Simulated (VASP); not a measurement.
Runs of VASP 6.6.1 on ZrSeS. The cell holds a slab with vacuum, 6 atoms: a = 3.702 Å, b = 3.702 Å, c = 23.596 Å, α = 90.00°, β = 90.00°, γ = 120.00°. The cell was built by a generator and needn't be a form met in nature.

```tsv
cell	further INCAR settings	gap on the mesh (eV)	largest force (eV/Å)
upper layer slid by (0/6, 2/6) of the cell	ALGO = Fast; EDIFF = 1e-06; NBANDS = 33	0.54	0.08
upper layer slid by (0/6, 0/6) of the cell	ALGO = Fast; EDIFF = 1e-06; NBANDS = 33	0.54	0.04
upper layer slid by (2/6, 1/6) of the cell	ALGO = Fast; EDIFF = 1e-06; NBANDS = 33	(a)	(b)
upper layer slid by (0/6, 3/6) of the cell	ALGO = Fast; EDIFF = 1e-07; NBANDS = 33	0.56	0.09
```

Alike in all rows: task single point; level PBE+D3(BJ); potentials or basis VASP PAW PBE potentials, release 64 (Zr_sv, S, Se); no spin polarisation; k mesh 9 × 9 × 1; cutoff (eV) 520; smearing gaussian 0.05 eV.

Question: Fill in the values left out.

Answer: (a) 0.53; (b) 0.07.

A k mesh can miss the band edges, and the runs leave out spin-orbit coupling on Se, Zr.

Timing: 4 timed runs behind this (PBE+D3(BJ) single point; inputs of 6 atoms) took 2.1 to 6.4 min of wall time each, on one MPI rank of Intel Xeon 6975P-C (Granite Rapids). Launch command: `mpirun -np 1 vasp_std > vasp.out`. The hosts were shared, so the times are rough.
